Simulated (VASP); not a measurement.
OSZICAR of a VASP run on Sr (fcc):

File OSZICAR:
```
       N       E                     dE             d eps       ncg     rms          rms(c)
DAV:   1     0.325511430940E+02    0.32551E+02   -0.50882E+03   522   0.965E+02
DAV:   2    -0.315085568588E+00   -0.32866E+02   -0.32436E+02   601   0.165E+02
DAV:   3    -0.145469577311E+01   -0.11396E+01   -0.11359E+01   752   0.253E+01
DAV:   4    -0.149037914751E+01   -0.35683E-01   -0.35657E-01   732   0.362E+00
DAV:   5    -0.149259362275E+01   -0.22145E-02   -0.22135E-02   735   0.423E-01    0.135E+01
DAV:   6    -0.148631836610E+01    0.62753E-02   -0.50162E-03   758   0.919E-01    0.784E+00
DAV:   7    -0.148244574882E+01    0.38726E-02   -0.11493E-02   895   0.125E+00    0.185E-01
DAV:   8    -0.148248408706E+01   -0.38338E-04   -0.24224E-04   604   0.143E-01    0.486E-02
DAV:   9    -0.148250126392E+01   -0.17177E-04   -0.38681E-05   842   0.428E-02    0.205E-02
DAV:  10    -0.148250333519E+01   -0.20713E-05   -0.59363E-06   602   0.227E-02    0.928E-03
DAV:  11    -0.148250298385E+01    0.35134E-06   -0.28515E-07   332   0.480E-03
   1 F= 0.11336697E+01 E0= 0.11336772E+01  d E =0.113367E+01
       N       E                     dE             d eps       ncg     rms          rms(c)
DAV:   1    -0.402084015279E+01   -0.25383E+01   -0.72181E+01   638   0.715E+01    0.191E+01
DAV:   2    -0.150898222394E+01    0.25119E+01   -0.40945E+00   597   0.182E+01    0.532E+00
DAV:   3    -0.100258762772E+01    0.50639E+00   -0.21211E+00   805   0.960E+00    0.360E+00
DAV:   4    -0.105080956869E+01   -0.48222E-01   -0.21834E-01   792   0.303E+00    0.205E+00
DAV:   5    -0.111047350320E+01   -0.59664E-01   -0.18644E-01   766   0.247E+00    0.682E-01
DAV:   6    -0.110980801536E+01    0.66549E-03   -0.59149E-03   870   0.577E-01    0.172E-01
DAV:   7    -0.110942622518E+01    0.38179E-03   -0.13965E-03   797   0.236E-01    0.907E-02
DAV:   8    -0.110943938035E+01   -0.13155E-04   -0.26768E-05   688   0.477E-02    0.160E-02
DAV:   9    -0.110943948896E+01   -0.10861E-06   -0.57840E-06   553   0.157E-02
   2 F= 0.10388471E+01 E0= 0.10398884E+01  d E =-.948226E-01
       N       E                     dE             d eps       ncg     rms          rms(c)
DAV:   1    -0.131901727927E+01   -0.20958E+00   -0.28302E+00   693   0.139E+01    0.335E+00
DAV:   2    -0.122374320500E+01    0.95274E-01   -0.22194E-01   655   0.425E+00    0.924E-01
DAV:   3    -0.119905431657E+01    0.24689E-01   -0.10623E-01   766   0.214E+00    0.907E-01
DAV:   4    -0.120291892566E+01   -0.38646E-02   -0.36144E-03   882   0.438E-01    0.464E-01
DAV:   5    -0.120520666307E+01   -0.22877E-02   -0.97415E-03   761   0.624E-01    0.108E-01
DAV:   6    -0.120518668339E+01    0.19980E-04   -0.56166E-05   745   0.528E-02    0.375E-02
DAV:   7    -0.120518023002E+01    0.64534E-05   -0.22315E-05   917   0.457E-02    0.125E-02
DAV:   8    -0.120518262952E+01   -0.23995E-05   -0.16590E-06   321   0.195E-02    0.426E-03
DAV:   9    -0.120518236373E+01    0.26580E-06   -0.98574E-08   267   0.372E-03
   3 F= 0.10315632E+01 E0= 0.10319440E+01  d E =-.102107E+00
```

### Question
Which electronic solver shows in the log?

### Answer
It is blocked Davidson (ALGO = Normal, or the opening steps of other solvers). The INCAR had ALGO = Normal.

### Question
Can the final energy be trusted as converged?

### Answer
The run converged. It stopped with EDIFF = 1E-6, NELM = 100, NSW = 40 and EDIFFG = -0.02 after 3 ionic steps (PBE GGA, plane waves, VASP's PBE PAW potentials (set 64)). Energy and stress use the plane-wave basis of the starting cell.

The compound is Sr in the fcc structure. This run relaxes it under an external pressure of 10 GPa. Symmetry was kept, so distortions that lower it aren't found.
